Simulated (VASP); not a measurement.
# VASP 6.6.1 run: CaTiO$_{3}$

INCAR

```
ISMEAR = -1
GGA = PE
LCHARG = .FALSE.
ISIF = 2
LREAL = .FALSE.
LWAVE = .FALSE.
NELM = 120
IBRION = -1
NBANDS = 28
ENCUT = 520
SIGMA = 0.2
EDIFF = 1E-7
PREC = Accurate
NSW = 0
LASPH = .TRUE.
```

KPOINTS

```
KPOINTS created by Atomic Simulation Environment
0
Gamma
6 6 6
0 0 0
```

POSCAR

```
Ca Ti O
 1.0000000000000000
     3.8520182937000000    0.0000000000000000    0.0000000000000000
     0.0000000000000000    3.8520182937000000    0.0000000000000000
     0.0000000000000000    0.0000000000000000    3.7749779278000002
 Ca  Ti  O
   1   1   3
Cartesian
  0.0000000000000000  0.0000000000000000  0.0000000000000000
  1.9260091468500000  1.9260091468500000  1.8874889639000001
  1.9260091468500000  1.9260091468500000  0.0000000000000000
  1.9260091468500000  0.0000000000000000  1.8874889639000001
  0.0000000000000000  1.9260091468500000  1.8874889639000001
```

The recommended PBE PAW datasets give the neutral cell 40 valence electrons.

Command

```
mpirun -np 1 vasp_std
```

OSZICAR

```
N       E                     dE             d eps       ncg     rms          rms(c)
DAV:   1     0.484651088403E+03    0.48465E+03   -0.21076E+04  2240   0.161E+03
DAV:   2     0.869327148577E+01   -0.47596E+03   -0.45663E+03  2508   0.471E+02
DAV:   3    -0.469116268501E+02   -0.55605E+02   -0.54738E+02  3208   0.151E+02
DAV:   4    -0.496558064247E+02   -0.27442E+01   -0.27392E+01  3300   0.309E+01
DAV:   5    -0.497301532239E+02   -0.74347E-01   -0.74321E-01  3144   0.475E+00    0.257E+01
DAV:   6    -0.398965147800E+02    0.98336E+01   -0.54470E+01  2956   0.682E+01    0.824E+00
DAV:   7    -0.400375045323E+02   -0.14099E+00   -0.71327E+00  2924   0.196E+01    0.687E+00
DAV:   8    -0.400131227587E+02    0.24382E-01   -0.79185E-01  3068   0.782E+00    0.193E+00
DAV:   9    -0.400257932504E+02   -0.12670E-01   -0.15375E-01  2952   0.281E+00    0.931E-01
DAV:  10    -0.400191367228E+02    0.66565E-02   -0.58030E-02  3136   0.186E+00    0.332E-01
DAV:  11    -0.400186750123E+02    0.46171E-03   -0.13113E-02  3192   0.919E-01    0.210E-01
DAV:  12    -0.400181908618E+02    0.48415E-03   -0.27086E-03  2668   0.529E-01    0.245E-02
DAV:  13    -0.400182207540E+02   -0.29892E-04   -0.12103E-04  3184   0.776E-02    0.139E-02
DAV:  14    -0.400182241902E+02   -0.34362E-05   -0.43487E-05  2824   0.665E-02    0.171E-02
DAV:  15    -0.400182213712E+02    0.28190E-05   -0.11505E-05  2720   0.328E-02    0.303E-03
DAV:  16    -0.400182214566E+02   -0.85368E-07   -0.49177E-07  3072   0.501E-03
   1 F= -.40018221E+02 E0= -.40015899E+02  d E =-.464554E-02
```

From OUTCAR

```
k-points           NKPTS =     40   k-points in BZ     NKDIM =     40   number of bands    NBANDS=     28

   NELECT =      40.0000    total number of electrons

   dimension x,y,z NGX =    30 NGY =   30 NGZ =   28
   dimension x,y,z NGXF=    60 NGYF=   60 NGZF=   56

  energy-cutoff  :      520.00
  volume of cell :       56.01
      direct lattice vectors                 reciprocal lattice vectors
     3.852018294  0.000000000  0.000000000     0.259604167  0.000000000  0.000000000
     0.000000000  3.852018294  0.000000000     0.000000000  0.259604167  0.000000000
     0.000000000  0.000000000  3.774977928     0.000000000  0.000000000  0.264902211

 k-points in reciprocal lattice and weights: KPOINTS created by Atomic Simulation Env
   0.00000000  0.00000000  0.00000000       0.005
   0.16666667  0.00000000  0.00000000       0.019
   0.33333333  0.00000000  0.00000000       0.019
   0.50000000  0.00000000  0.00000000       0.009
   0.16666667  0.16666667  0.00000000       0.019
   0.33333333  0.16666667  0.00000000       0.037
   0.50000000  0.16666667  0.00000000       0.019
   0.33333333  0.33333333  0.00000000       0.019
   ...

 E-fermi :   5.7509

 k-point     1 :       0.0000    0.0000    0.0000
  band No.  band energies     occupation
      1     -51.5970      2.00000
      2     -34.5479      2.00000
      3     -27.8986      2.00000
      4     -27.8725      2.00000
      5     -27.8725      2.00000
      6     -15.5162      2.00000
      7     -15.5162      2.00000
      8     -15.5044      2.00000
      9     -13.0784      2.00000
     10     -11.9942      2.00000
     11     -11.9112      2.00000
     12       1.4965      2.00000
     13       1.4965      2.00000
     14       1.6446      2.00000
     15       3.4215      1.99998
     16       3.4215      1.99998
     17       3.4911      1.99998
     18       4.2420      1.99894
     19       4.2420      1.99894
     20       4.2712      1.99878
     21       6.6066      0.02735
     22       6.6451      0.02261
     23       6.6451      0.02261
     24       9.2294      0.00000
     25       9.2391      0.00000
     26       9.5735      0.00000
     27       9.5824      0.00000
     28      10.2189      0.00000

 k-point     2 :       0.1667    0.0000    0.0000
  band No.  band energies     occupation
      1     -51.5965      2.00000
      2     -34.5463      2.00000
      3     -27.8976      2.00000
      4     -27.8943      2.00000
      5     -27.8716      2.00000
      6     -15.5952      2.00000
      7     -15.5133      2.00000
      8     -15.5014      2.00000
      9     -12.9073      2.00000
     10     -11.9704      2.00000
     11     -11.8313      2.00000
     12       1.2024      2.00000
     13       1.5078      2.00000
     14       1.6536      2.00000
     15       3.0608      2.00000
     16       3.1341      2.00000
     17       3.1932      1.99999
     18       3.4001      1.99998
     19       4.1156      1.99944
     20       4.1393      1.99937
     21       6.6920      0.01793
     22       7.2150      0.00132
     23       7.2452      0.00114
     24       9.3816      0.00000
     25       9.6803      0.00000
     26       9.8505      0.00000
     27      10.2063      0.00000
     28      10.8157      0.00000

 ...

  Total        2.4809642      2.4809642      4.5881140      0.0000000      0.0000000      0.0000000
  in kB       70.9643104     70.9643104    131.2362110      0.0000000      0.0000000      0.0000000
  external PRESSURE =      91.0549440 kB  Pullay stress =       0.0000000 kB

 POSITION                                       TOTAL-FORCE (eV/Angst)
 -----------------------------------------------------------------------------------
      0.00000      0.00000      0.00000         0.000000      0.000000      0.000000
      1.92601      1.92601      1.88749         0.000000      0.000000      0.000000
      1.92601      1.92601      0.00000         0.000000      0.000000      0.000000
      1.92601      0.00000      1.88749         0.000000      0.000000      0.000000
      0.00000      1.92601      1.88749         0.000000      0.000000      0.000000
 -----------------------------------------------------------------------------------
    total drift:                                0.000000      0.000000     -0.000000

  FREE ENERGIE OF THE ION-ELECTRON SYSTEM (eV)
  ---------------------------------------------------
  free  energy   TOTEN  =       -40.0182214566 eV

  energy  without entropy=      -40.0135759125  energy(sigma->0) =      -40.01589868
```

It converged. Results: gap between bands v and c on the k mesh 1.91 eV; least direct gap on the k mesh 2.34 eV; pressure 9.1 GPa. Band v is the last that the valence electrons fill when counted band by band, and c is the next.

On sound settings PBE gives a gap of 1.90 eV on its mesh and a pressure of 9.1 GPa for the intended cell.

The run took about 57 s on one core of a shared host (Intel Xeon Platinum 8488C) and held 0.21 GiB at most.
